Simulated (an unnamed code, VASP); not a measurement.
# Te2Pt (1T PtTe2 monolayer): VASP beside the unnamed code, part 2 of 2

One calculation is typed for both programs; each brings its own data sets. How far apart do they land? Of the first pair: The structure shown is the start of the unnamed-code relaxation below; VASP solves that cell, so the two are compared at the walk's first step.

VASP 6.6.1 and the unnamed code.

So far: The structure; the unnamed code: relaxation, PBE; VASP: single point, PBE, start cell, pair 1.

**3. VASP: single point, PBE, start cell, pair 1 (continued)**

Level of this step: PBE; plane waves and PAW (Pt, Te) (VASP).

Numbers of over 12 decimals in the logs are rounded to 6 here.

Parts of OUTCAR (step 3):

```text
ion  position               nearest neighbor table
   1  0.000  0.000  0.500-   3 2.71   2 2.71   3 2.71   2 2.71   3 2.71   2 2.71
   2  0.333  0.667  0.586-   1 2.71   1 2.71   1 2.71   3 3.63   3 3.63   3 3.63
   3  0.667  0.333  0.414-   1 2.71   1 2.71   1 2.71   2 3.63   2 3.63   2 3.63

  LATTYP: Found a hexagonal cell.
 ALAT       =     4.0247260000
 C/A-ratio  =     4.0151801638

 Subroutine GETGRP returns: Found 12 space group operations
 (whereof 12 operations were pure point group operations)

The static configuration has the point symmetry D_3d.

 Found      8 irreducible k-points:

   k-points           NKPTS =      8   k-points in BZ     NKDIM =      8   number of bands    NBANDS=     17

   dimension x,y,z NGX =    28 NGY =   28 NGZ =  108
   dimension x,y,z NGXF=    56 NGYF=   56 NGZF=  216

   ENCUT  =  400.0 eV  29.40 Ry    5.42 a.u.   6.56  6.56 26.35*2*pi/ulx,y,z

   NELECT =      22.0000    total number of electrons

 k-points in reciprocal lattice and weights: Automatic mesh
   0.00000000  0.00000000  0.00000000       0.020
   0.14285714  0.00000000  0.00000000       0.122
   0.28571429  0.00000000  0.00000000       0.122
   0.42857143  0.00000000  0.00000000       0.122
   0.14285714  0.14285714  0.00000000       0.122
   0.28571429  0.14285714  0.00000000       0.245
   0.42857143  0.14285714  0.00000000       0.122
   0.28571429  0.28571429  0.00000000       0.122

 average (electrostatic) potential at core
       1 -74.9965       2 -95.1579       3 -95.1579

 E-fermi :  -0.1888

 k-point     1 :       0.0000    0.0000    0.0000
  band No.  band energies     occupation
    ...
      7      -3.8444      2.00000
      8      -2.4638      2.00000
      9      -1.2305      2.00000
     10      -0.5836      1.99926
     11      -0.5836      1.99926
     12       1.7336      0.00000
     13       1.7336      0.00000
     14       3.1761      0.00000
     15       3.5263      0.00000
     16       4.2171      0.00000
    ...

 k-point     2 :       0.1429    0.0000    0.0000
  band No.  band energies     occupation
    ...
      7      -3.9315      2.00000
      8      -2.8516      2.00000
      9      -1.1871      2.00000
     10      -0.9120      2.00000
     11      -0.7911      1.99999
     12       0.6099      0.00000
     13       1.4923      0.00000
     14       3.6639      0.00000
     15       4.0347      0.00000
     16       4.2198      0.00000
    ...

 k-point     3 :       0.2857    0.0000    0.0000
  band No.  band energies     occupation
    ...
      7      -3.9708      2.00000
      8      -3.3283      2.00000
      9      -2.0975      2.00000
     10      -1.5249      2.00000
     11      -1.2330      2.00000
     12       0.3533      0.00004
     13       1.3868      0.00000
     14       3.0820      0.00000
     15       4.4401      0.00000
     16       4.6607      0.00000
    ...

  Total       -0.2400178     -0.2400178     -0.2196801      0.0000000      0.0000000      0.0000000
  in kB       -1.6963261     -1.6963261     -1.5525895      0.0000000      0.0000000      0.0000000
  external PRESSURE =      -1.6484139 kB  Pullay stress =       0.0000000 kB

  energy-cutoff  :      400.00
  volume of cell :      226.70
      direct lattice vectors                 reciprocal lattice vectors
     4.024726000  0.000000000  0.000000000     0.248464119  0.143450824  0.000000000
    -2.012363000  3.485515000  0.000000000     0.000000000  0.286901649  0.000000000
     0.000000000  0.000000000 16.160000000     0.000000000  0.000000000  0.061881188

 POSITION                                       TOTAL-FORCE (eV/Angst)
 -----------------------------------------------------------------------------------
      0.00000      0.00000      8.08000        -0.000000      0.000000      0.000000
      0.00000      2.32368      9.47383         0.000000      0.000000     -0.071629
      2.01236      1.16184      6.68617         0.000000     -0.000000      0.071629
 -----------------------------------------------------------------------------------
    total drift:                               -0.000000     -0.000000      0.000000

  FREE ENERGIE OF THE ION-ELECTRON SYSTEM (eV)
  ---------------------------------------------------
  free  energy   TOTEN  =       -13.4908164523 eV

  energy  without entropy=      -13.4907837878  energy(sigma->0) =      -13.49080012

 total charge
# of ion       s       p       d       tot
------------------------------------------
    1        0.664   0.640   8.032   9.335
    2        1.386   1.890   0.051   3.327
    3        1.386   1.890   0.051   3.327
--------------------------------------------------
tot          3.436   4.421   8.134  15.990

[... 3 further parts left out ...]
```

**4. Differences**

Known differences besides the potentials themselves: the data sets hold 50 valence electrons in the unnamed code (on its PAW soft_1 files) and 22 in VASP; the cutoff is 420 eV in the unnamed code and 400 eV in VASP. Total energies have different zeros and are not compared.

Forces (eV/Å; atoms numbered as in POSCAR):

```csv
atom,"unnamed code x, y, z","VASP x, y, z"
Pt1,"0.000, 0.000, 0.000","0.000, 0.000, 0.000"
Te2,"0.000, 0.000, -0.053","0.000, 0.000, -0.072"
Te3,"0.000, 0.000, 0.053","0.000, 0.000, 0.072"
```

The forces differ by 8.8 meV/Å r.m.s., which is 26.0 % of the r.m.s. force of 0.034 eV/Å (both taken over all components). Where the cell holds vacuum, a pressure given here is an average over it and none of the material.

**5. The unnamed code: relaxation, PBE**

This run makes the geometry at which the two programs are then compared.

The structure compared here is the end of the unnamed-code relaxation.

This is the run of step 2 again, met here at its other cell.

**6. VASP: single point, PBE, cell relaxed in part, pair 2**

The same cell, functional, mesh and smearing now go to VASP, with its own data sets.

Input file INCAR:

```
SYSTEM = Te2Pt
PREC = Accurate
ENCUT = 500
EDIFF = 1E-06
NELM = 120
ISMEAR = -1
SIGMA = 0.05
LREAL = .FALSE.
ALGO = Normal
GGA = PE
NBANDS = 17
LASPH = .TRUE.
LORBIT = 11
LWAVE = .FALSE.
LCHARG = .FALSE.
ISIF = 2
GGA_COMPAT = .FALSE.
EFERMI = MIDGAP
```

Input file POSCAR:

```
Te2Pt
1.0
    4.0237538138      0.0000000000      0.0000000000
   -2.0118769069      3.4846730213      0.0000000000
    0.0000000000      0.0000000000     16.1600000000
Pt Te
1 2
Direct
    0.0000000000      0.0000000000      0.5000000000
    0.3333333333      0.6666666667      0.5859714270
    0.6666666667      0.3333333333      0.4140285730
```

Input file KPOINTS:

```
Automatic mesh
0
Gamma
7 7 1
0 0 0
```

Potentials, in the order of the species: Pt and Te (PBE family, release 64).

The run is started by

```console
$ mpirun -np 1 vasp_std
```

Output:

```text
[... set-up lines as in an earlier step ...]
 entering main loop
       N       E                     dE             d eps       ncg     rms          rms(c)
DAV:   1     0.135294624790E+03    0.13529E+03   -0.74361E+03   272   0.937E+02
DAV:   2    -0.316692680732E+01   -0.13846E+03   -0.13109E+03   370   0.160E+02
DAV:   3    -0.137913144613E+02   -0.10624E+02   -0.10536E+02   358   0.531E+01
DAV:   4    -0.139846958499E+02   -0.19338E+00   -0.19331E+00   383   0.773E+00
[...]
DAV:  19    -0.134914342954E+02   -0.39984E-05   -0.13724E-07   270   0.259E-03    0.110E-03
DAV:  20    -0.134914358473E+02   -0.15520E-05   -0.12788E-07   253   0.256E-03    0.113E-03
DAV:  21    -0.134914362914E+02   -0.44403E-06   -0.23385E-08   263   0.624E-04
   1 F= -.13491436E+02 E0= -.13491422E+02  d E =-.295068E-04
```

Hardware: 1 MPI rank of Intel Xeon Platinum 8375C at 2.90GHz (Ice Lake), shared host.

Parts of OUTCAR (step 6):

```text
  Total       -0.1121708     -0.1121708     -0.0703832      0.0000000      0.0000000      0.0000000
  in kB       -0.7931507     -0.7931507     -0.4976741      0.0000000      0.0000000      0.0000000
  external PRESSURE =      -0.6946585 kB  Pullay stress =       0.0000000 kB

 POSITION                                       TOTAL-FORCE (eV/Angst)
 -----------------------------------------------------------------------------------
      0.00000      0.00000      8.08000         0.000000      0.000000      0.000000
     -0.00000      2.32312      9.46930         0.000000      0.000000     -0.020071
      2.01188      1.16156      6.69070        -0.000000     -0.000000      0.020071
 -----------------------------------------------------------------------------------
    total drift:                               -0.000000      0.000000      0.000000

  FREE ENERGIE OF THE ION-ELECTRON SYSTEM (eV)
  ---------------------------------------------------
  free  energy   TOTEN  =       -13.4914362914 eV

  energy  without entropy=      -13.4914067846  energy(sigma->0) =      -13.49142154

[... 1 part as in an earlier step ...]

[... 2 further parts left out ...]
[key lines of the parts left out:]
E-fermi :  -0.1845
```

**7. Comparison**

What differs besides the data sets and the points named for the pairs above, as far as they apply: the data sets hold 50 valence electrons in the unnamed code (on its PAW soft_1 files) and 22 in VASP; the cutoff is 420 eV in the unnamed code and 500 eV in VASP; the unnamed code's pressure holds a Pulay correction, VASP's none. Total energies have different zeros and are not compared.

Compared:

```csv
quantity,unnamed code,VASP,difference
pressure (GPa),0.00,-0.07,+0.06
gap on the k mesh (eV),0.868,0.863,+0.004
```

The largest component of a force difference here is 19 meV/Å. A gap on the mesh is an upper bound, since the band edges may lie between its points; neither run holds spin-orbit coupling, which can move the band edges of a compound of Pt. Where the cell holds vacuum, a pressure given here is an average over it and none of the material.

**8. Summary of results**

```
r.m.s. force difference (single point, PBE, start cell, pair 1)                   : 8.8 meV/Å
difference in gap on the k mesh (single point, PBE, cell relaxed in part, pair 2) : 0.0044 eV
r.m.s. force difference (single point, PBE, cell relaxed in part, pair 2)         : 9.1 meV/Å
```

The r.m.s. force difference is 9.1 meV/Å (single point, PBE, cell relaxed in part, pair 2), within the 12 meV/Å picked in this series as the mark of a large difference. The data sets hold unlike numbers of valence electrons (50 in the unnamed code and 22 in VASP), so part of the differences may come from the potentials. Such differences can come from data sets, numerical settings and the points named under the comparisons, not from the functional's error against experiment.

[Lines on the potential files, build, host, timing and source positions are cut from VASP's logs without a mark.]

[Logs are printed without paths, hosts, clocks, repeated set-up lines and the standing remarks that a program may print on its own settings, such as how far it seeks lower states.]

[Hosts, paths, dates, database ids (printed as entryN), source tags and the programs' standing remarks are cut or masked in the printed files.]

[VASP runs that did not converge can be left out without a line of their own.]
